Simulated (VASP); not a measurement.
Calculation: PBE GGA, VASP's PBE PAW potentials (set 64) (plane waves; VASP 6.6.1).

A VASP calculation is set up with these files.

**INCAR**
```
ALGO = Normal
EDIFF = 1E-7
ENCUT = 600
GGA = PE
ISIF = 2
ISMEAR = 0
LASPH = T
LCHARG = F
LMAXMIX = 6
LREAL = F
LWAVE = F
NELM = 100
PREC = Accurate
SIGMA = 0.05
SYSTEM = HfO2
```

**KPOINTS**
```
Automatic mesh
0
Gamma
 8 8 8
```

### POSCAR
```
HfO2
3.5867420
  0.0000000000   0.7071067752   0.7071067752
  0.7177133768   0.0000000000   0.7071067752
  0.7177133768   0.7071067752   0.0000000000
Hf O
1 2
direct
  0.0000000000   0.0000000000   0.0000000000
  0.2500000000   0.2500000000   0.2500000000
  0.7500000000   0.7500000000   0.7500000000
```

POTCAR, in this order: Hf_pv O (PBE.64 set). Program: vasp_std.

Output of the run:

**OSZICAR**
```
       N       E                     dE             d eps       ncg     rms          rms(c)
DAV:   1     0.110149766304E+03    0.11015E+03   -0.13959E+04  1778   0.161E+03
DAV:   2    -0.317510567112E+02   -0.14190E+03   -0.13735E+03  2288   0.338E+02
DAV:   3    -0.360251979088E+02   -0.42741E+01   -0.42704E+01  2295   0.575E+01
DAV:   4    -0.360494972919E+02   -0.24299E-01   -0.24296E-01  2253   0.470E+00
DAV:   5    -0.360496992054E+02   -0.20191E-03   -0.20190E-03  2232   0.391E-01    0.465E+01
DAV:   6    -0.303846966271E+02    0.56650E+01   -0.30523E+01  2001   0.387E+01    0.421E+01
DAV:   7    -0.302804502568E+02    0.10425E+00   -0.81035E-01  2106   0.841E+00    0.287E+01
DAV:   8    -0.302542394803E+02    0.26211E-01   -0.25840E-01  2211   0.532E+00    0.616E+00
DAV:   9    -0.302415950171E+02    0.12644E-01   -0.48550E-02  2197   0.202E+00    0.169E+00
DAV:  10    -0.302416743696E+02   -0.79352E-04   -0.48587E-03  2321   0.545E-01    0.304E-01
DAV:  11    -0.302416431524E+02    0.31217E-04   -0.31321E-04  2148   0.148E-01    0.221E-01
DAV:  12    -0.302416556479E+02   -0.12495E-04   -0.54726E-05  2345   0.562E-02    0.556E-02
DAV:  13    -0.302416565723E+02   -0.92441E-06   -0.23290E-06  2419   0.119E-02    0.166E-02
DAV:  14    -0.302416567826E+02   -0.21036E-06   -0.76929E-07  2036   0.655E-03    0.190E-03
DAV:  15    -0.302416567488E+02    0.33805E-07   -0.61461E-08  1410   0.204E-03
   1 F= -.30241657E+02 E0= -.30241657E+02  d E =-.218434E-22
```

OUTCAR:
```
------------------------ aborting loop because EDIFF is reached ----------------------------------------
  FORCE on cell =-STRESS in cart. coord.  units (eV):
  Direction    XX          YY          ZZ          XY          YZ          ZX
  --------------------------------------------------------------------------------------
  Total       -1.7432830     -0.3283780     -0.3283780      0.0000000      0.0000000      0.0000000
  in kB      -84.3387243    -15.8866794    -15.8866794      0.0000000      0.0000000      0.0000000
  external PRESSURE =     -38.7040277 kB  Pullay stress =       0.0000000 kB
  volume of cell :       33.12
      direct lattice vectors                 reciprocal lattice vectors
     0.000000000  2.536209569  2.536209569    -0.194231125  0.197144592  0.197144592
     2.574252713  0.000000000  2.536209569     0.194231125 -0.197144592  0.197144592
     2.574252713  2.536209569  0.000000000     0.194231125  0.197144592 -0.197144592
 POSITION                                       TOTAL-FORCE (eV/Angst)
 -----------------------------------------------------------------------------------
      0.00000      0.00000      0.00000         0.000000     -0.000000     -0.000000
      1.28713      1.26810      1.26810        -0.000000     -0.000000      0.000000
      3.86138      3.80431      3.80431        -0.000000      0.000000     -0.000000
 -----------------------------------------------------------------------------------
    total drift:                                0.000000     -0.000000      0.000000
  FREE ENERGIE OF THE ION-ELECTRON SYSTEM (eV)
  ---------------------------------------------------
  free  energy   TOTEN  =       -30.2416567488 eV

  energy  without entropy=      -30.2416567488  energy(sigma->0) =      -30.24165675
```
(Selected blocks of OUTCAR.)

The compound is HfO2 in the fluorite structure, the high-temperature cubic form, which is unstable at 0 K; the monoclinic form is the stable one. This cell was strained or had an atom moved on purpose.
